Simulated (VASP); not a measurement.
# B4AsN3 (P-43m) in VASP: further runs

Aim: see how the results for B4AsN3 move with the level of theory and the settings. Levels: PBE, r2SCAN. Tasks: relaxation of cell and atoms, single point.

Everything below comes from runs of VASP 6.6.1. Logs are shortened: lines on timing, memory, paths and dates and some standing lists are left out, and cuts for length are marked.

### 1 The cell of the first run

Symmetry: P-43m, No. 215, cubic system. The conventional cell has a = 3.694 Å, b = 3.694 Å, c = 3.694 Å, α = 90.00°, β = 90.00°, γ = 90.00°. Within 2.1 Å of N (site symmetry -42m) lie 4 B at 1.60 Å. B (site symmetry 3m) has 3 N at 1.60 Å and 1 As at 1.60 Å within 2.1 Å. Within 2.1 Å of As (site symmetry -43m) lie 4 B at 1.60 Å.

### 2 Relaxation of cell and atoms, PBE

The input, INCAR:

```
SYSTEM = B4AsN3
PREC = Accurate
ENCUT = 600
EDIFF = 1E-6
ISMEAR = -1
SIGMA = 0.02
LREAL = .False.
LASPH = .True.
NELM = 80
ALGO = Normal
ISIF = 3
LWAVE = .False.
LCHARG = .False.
GGA = PE
IBRION = 2
NSW = 80
EDIFFG = -0.005
```

The input, KPOINTS:

```
Automatic mesh
0
Gamma
  6 6 6
  0 0 0
```

The input, POSCAR:

```
B4AsN3
1.0
    3.6935406121      0.0000000000      0.0000000000
    0.0000000000      3.6935406121      0.0000000000
    0.0000000000      0.0000000000      3.6935406121
N B As
3 4 1
Direct
    0.5000000000      0.0000000000      0.0000000000
    0.0000000000      0.5000000000      0.0000000000
    0.0000000000      0.0000000000      0.5000000000
    0.2500000000      0.7500000000      0.7500000000
    0.7500000000      0.2500000000      0.7500000000
    0.7500000000      0.7500000000      0.2500000000
    0.2500000000      0.2500000000      0.2500000000
    0.5000000000      0.5000000000      0.5000000000
```

Potentials or basis: VASP PAW PBE potentials, release 64 (N, B, As).

Command:

```sh
> cat potpaw_PBE.64/N/POTCAR potpaw_PBE.64/B/POTCAR potpaw_PBE.64/As/POTCAR > POTCAR
> mpirun -np 1 vasp_std > vasp.out
```

OUTCAR:

```text
SYSTEM = B4AsN3
   PREC = Accurate
   ENCUT = 600
   EDIFF = 1E-6
   ISMEAR = -1
   LREAL = .False.
   LASPH = .True.
   NELM = 80
   ISIF = 3
   GGA = PE
   IBRION = 2
   NSW = 80
   EDIFFG = -0.005

 ion  position               nearest neighbor table
   1  0.500  0.000  0.000-   4 1.60   5 1.60   6 1.60   7 1.60
   2  0.000  0.500  0.000-   4 1.60   5 1.60   6 1.60   7 1.60
   3  0.000  0.000  0.500-   4 1.60   5 1.60   6 1.60   7 1.60
   4  0.250  0.750  0.750-   1 1.60   2 1.60   3 1.60   8 1.60
   5  0.750  0.250  0.750-   1 1.60   2 1.60   3 1.60   8 1.60
   6  0.750  0.750  0.250-   1 1.60   2 1.60   3 1.60   8 1.60
   7  0.250  0.250  0.250-   1 1.60   2 1.60   3 1.60   8 1.60
   8  0.500  0.500  0.500-   4 1.60   5 1.60   6 1.60   7 1.60

  LATTYP: Found a simple cubic cell.
 ALAT       =     3.6935406121

  Lattice vectors:

 A1 = (   3.6935406121,   0.0000000000,   0.0000000000)
 A2 = (   0.0000000000,   3.6935406121,   0.0000000000)
 A3 = (   0.0000000000,   0.0000000000,   3.6935406121)

Analysis of symmetry for initial positions (statically):
=====================================================================
 Subroutine PRICEL returns:
 Original cell was already a primitive cell.

 Routine SETGRP: Setting up the symmetry group for a
 simple cubic supercell.

 Subroutine GETGRP returns: Found 24 space group operations
 (whereof 24 operations were pure point group operations)
 out of a pool of 48 trial point group operations.

The static configuration has the point symmetry T_d .

Analysis of symmetry for dynamics (positions and initial velocities):
=====================================================================
 Subroutine PRICEL returns:
 Original cell was already a primitive cell.

 Routine SETGRP: Setting up the symmetry group for a
 simple cubic supercell.

 Subroutine GETGRP returns: Found 24 space group operations
 (whereof 24 operations were pure point group operations)
 out of a pool of 48 trial point group operations.

The dynamic configuration has the point symmetry T_d .

 Subroutine INISYM returns: Found 24 space group operations
 (whereof 24 operations are pure point group operations),
 and found     1 'primitive' translations

----------------------------------------------------------------------------------------

                                     Primitive cell

  volume of cell :      50.3882

  direct lattice vectors                    reciprocal lattice vectors
     3.693540612  0.000000000  0.000000000     0.270742928  0.000000000  0.000000000
     0.000000000  3.693540612  0.000000000     0.000000000  0.270742928  0.000000000
     0.000000000  0.000000000  3.693540612     0.000000000  0.000000000  0.270742928

  length of vectors
     3.693540612  3.693540612  3.693540612     0.270742928  0.270742928  0.270742928

  position of ions in fractional coordinates (direct lattice)
     0.500000000  0.000000000  0.000000000
     0.000000000  0.500000000  0.000000000
     0.000000000  0.000000000  0.500000000
     0.250000000  0.750000000  0.750000000
     0.750000000  0.250000000  0.750000000
     0.750000000  0.750000000  0.250000000
     0.250000000  0.250000000  0.250000000
     0.500000000  0.500000000  0.500000000

  ion indices of the primitive-cell ions
   primitive index   ion index
                 1           1
                 2           2
                 3           3
                 4           4
                 5           5
                 6           6
                 7           7
                 8           8

----------------------------------------------------------------------------------------

 KPOINTS: Automatic mesh

Automatic generation of k-mesh.
 Grid dimensions read from file:
 generate k-points for:    6    6    6

 Generating k-lattice:

  Cartesian coordinates                     Fractional coordinates (reciprocal lattice)
     0.045123821  0.000000000  0.000000000     0.166666667  0.000000000  0.000000000
     0.000000000  0.045123821  0.000000000     0.000000000  0.166666667  0.000000000
     0.000000000  0.000000000  0.045123821     0.000000000  0.000000000  0.166666667

  Length of vectors
     0.045123821  0.045123821  0.045123821

  Shift w.r.t. Gamma in fractional coordinates (k-lattice)
     0.000000000  0.000000000  0.000000000

 Subroutine IBZKPT returns following result:
 ===========================================

 Found     20 irreducible k-points:

 Following reciprocal coordinates:
            Coordinates               Weight
  0.000000  0.000000  0.000000      1.000000
  0.166667  0.000000  0.000000      6.000000
  0.333333  0.000000  0.000000      6.000000
  0.500000  0.000000  0.000000      3.000000
  0.166667  0.166667  0.000000     12.000000
  0.333333  0.166667  0.000000     24.000000
[... 12 lines left out ...]
  0.500000  0.500000  0.333333      6.000000
  0.500000  0.500000  0.500000      1.000000
   k-points           NKPTS =     20   k-points in BZ     NKDIM =     20   number of bands    NBANDS=     21
   number of dos      NEDOS =    301   number of ions     NIONS =      8
   total plane-waves  NPLWV =  27000
   dimension x,y,z NGX =    30 NGY =   30 NGZ =   30
   dimension x,y,z NGXF=    60 NGYF=   60 NGZF=   60
   ions per type =               3   4   1
   NGX,Y,Z   is equivalent  to a cutoff of  13.50, 13.50, 13.50 a.u.
   NGXF,Y,Z  is equivalent  to a cutoff of  27.01, 27.01, 27.01 a.u.
 SYSTEM =  B4AsN3
   PREC   = accura    normal or accurate (medium, high low for compatibility)
   ISTART =      0    job   : 0-new  1-cont  2-samecut
   ICHARG =      2    charge: 1-file 2-atom 10-const
   ISPIN  =      1    spin polarized calculation?
   LNONCOLLINEAR =      F non collinear calculations
   LSORBIT =      F    spin-orbit coupling
   LASPH  =      T    aspherical Exc in radial PAW
   ENCUT  =  600.0 eV  44.10 Ry    6.64 a.u.   7.38  7.38  7.38*2*pi/ulx,y,z
   NELM   =     80;   NELMIN=  2; NELMDL= -5     # of ELM steps
   EDIFF  = 0.1E-05   stopping-criterion for ELM
   LREAL  =      F    real-space projection
   EDIFFG = -.5E-02   stopping-criterion for IOM
   NSW    =     80    number of steps for IOM
   IBRION =      2    ionic relax: 0-MD 1-quasi-New 2-CG
   NFREE  =      1    steps in history (QN), initial steepest desc. (CG)
   ISIF   =      3    stress and relaxation
   ISYM   =      2    0-nonsym 1-usesym 2-fastsym
   POTIM  = 0.5000    time-step for ionic-motion
   TEBEG  =    0.0;   TEEND  =   0.0 temperature during run
   PSTRESS=    0.0 pullay stress
   NELECT =      32.0000    total number of electrons
   NUPDOWN=      -1.0000    fix difference up-down
   EMIN   =  10.00;   EMAX   =-10.00  energy-range for DOS
   EFERMI =   0.00;   METHOD = LEGACY
   ISMEAR =    -1;   SIGMA  =   0.02  broadening in eV -4-tet -1-fermi 0-gaus
   EFERMI_NEDOS =   21; number of points for ismear=-14 and -15
   IALGO  =     38    algorithm
   IMIX   =      4    mixing-type and parameters
     AMIX     =   0.40;   BMIX     =  1.00
     AMIX_MAG =   1.60;   BMIX_MAG =  1.00
  volume/ion in A,a.u.               =       6.30        42.50
  Fermi-wavevector in a.u.,A,eV,Ry     =   1.407177  2.659178 26.941523  1.980146
  Thomas-Fermi vector in A             =   2.529462
   LORBIT       =      0    0 simple, 1 ext, 2 COOP (PROOUT), +10 PAW based schemes
   GGA     = PE    functional components
   LHFCALC =     F    Hartree Fock is set to
   AEXX    =    0.0000 exact exchange contribution
   IVDW    =     0    specifies the selected vdW correction
   LEPSILON=     F    determine dielectric tensor
   LRPA    =     F    only Hartree local field effects (RPA)
 conjugate gradient relaxation of ions
 non-spin polarized calculation
  energy-cutoff  :      600.00
  volume of cell :       50.39
 maximum number of plane-waves:      1743
 NGX is ok and might be reduce to    30
   NGX = 15   NGY = 15   NGZ = 15

--------------------------------------- Ionic step        1  -------------------------------------------

 number of electron      32.0000000 magnetization

 Free energy of the ion-electron system (eV)
  ---------------------------------------------------
  ext. energy  EPLUGINS =         0.00000000
  ---------------------------------------------------
  free energy    TOTEN  =       -50.53333120 eV

  energy without entropy =      -50.53333120  energy(sigma->0) =      -50.53333120

 E-fermi :  10.2199     XC(G=0): -12.9857

 val. band max:        9.7409318633   @ k =   0.0000   0.0000   0.0000
 cond. band min:      11.3841812056   @ k =   0.0000   0.0000   0.0000
 fundamental gap:      1.6432493423
 Fermi energy:        10.2198587402

 k-point     1 :       0.0000    0.0000    0.0000
  band No.  band energies     occupation
      1     -11.3957      2.00000
      2      -6.0820      2.00000
      3      -6.0820      2.00000
      4      -3.4381      2.00000
      5      -0.4692      2.00000
      6      -0.4692      2.00000
[... 588 lines left out ...]
  FREE ENERGIE OF THE ION-ELECTRON SYSTEM (eV)
  ---------------------------------------------------
  free  energy   TOTEN  =       -49.9229947183 eV

  energy  without entropy=      -49.9186165499  energy(sigma->0) =      -49.92080563

[... ionic steps 4 to 14 ...]

--------------------------------------- Ionic step       15  -------------------------------------------

 number of electron      31.9999992 magnetization

------------------------ aborting loop because EDIFF is reached ----------------------------------------

  FORCE on cell =-STRESS in cart. coord.  units (eV):
  Direction    XX          YY          ZZ          XY          YZ          ZX
  --------------------------------------------------------------------------------------
  -------------------------------------------------------------------------------------
  Total       -0.0233283     -0.0233283     -0.0233283     -0.0000000      0.0000000     -0.0000000
  in kB       -0.5963727     -0.5963727     -0.5963727     -0.0000000      0.0000000     -0.0000000
  external PRESSURE =      -0.5963727 kB  Pullay stress =       0.0000000 kB
[... 69 lines left out ...]
  energy  without entropy=      -58.3533088278  energy(sigma->0) =      -58.35330883

--------------------------------------- Ionic step       17  -------------------------------------------

 number of electron      31.9999992 magnetization

 Free energy of the ion-electron system (eV)
  ---------------------------------------------------
  ext. energy  EPLUGINS =         0.00000000
  ---------------------------------------------------
  free energy    TOTEN  =       -58.35331143 eV

  energy without entropy =      -58.35331143  energy(sigma->0) =      -58.35331143

 E-fermi :   7.7553     XC(G=0): -11.9680

 val. band max:        7.4592559340   @ k =   0.0000   0.0000   0.0000
 cond. band min:       8.0293878215   @ k =   0.0000   0.0000   0.0000
 fundamental gap:      0.5701318875
 Fermi energy:         7.7552965714

 k-point     1 :       0.0000    0.0000    0.0000
  band No.  band energies     occupation
      1     -11.9616      2.00000
      2      -8.1569      2.00000
      3      -8.1569      2.00000
      4      -3.9966      2.00000
      5      -1.9713      2.00000
      6      -1.9713      2.00000
[... 504 lines left out ...]
  FREE ENERGIE OF THE ION-ELECTRON SYSTEM (eV)
  ---------------------------------------------------
  free  energy   TOTEN  =       -58.3533114336 eV

  energy  without entropy=      -58.3533114273  energy(sigma->0) =      -58.35331143

 reached required accuracy - stopping structural energy minimisation
```

It took 8.1 min on 1 thread of Intel Xeon Platinum 8259CL at 2.50GHz (Skylake/Cascade Lake), shared host; peak memory 0.19 GiB.

What came out:

```yaml
Free_energy: -58.3533 eV
Relaxed_volume: 7.83 Å³/atom
Relaxed_cell: a = 3.972 Å, b = 3.972 Å, c = 3.972 Å, α = 90.00°, β = 90.00°, γ = 90.00°
Space_group_after_relaxing_to_0.1_Å: P-43m (No. 215)
Pressure_after_relaxing: 0.0 GPa
Band_gap_on_the_k_mesh: 0.57 eV
```

Final structure:
```
N B As
1.0
     3.97196    0.00000    0.00000
     0.00000    3.97196    0.00000
     0.00000    0.00000    3.97196
N B As
3 4 1
Direct
  0.50000 0.00000 0.00000
  0.00000 0.50000 0.00000
  0.00000 0.00000 0.50000
  0.22610 0.77390 0.77390
  0.77390 0.22610 0.77390
  0.77390 0.77390 0.22610
  0.22610 0.22610 0.22610
  0.50000 0.50000 0.50000
```

Caveat: the volume moved by over 15 % at a fixed basis, so the end points are rough.

(Part 1 of 2 ends here.)
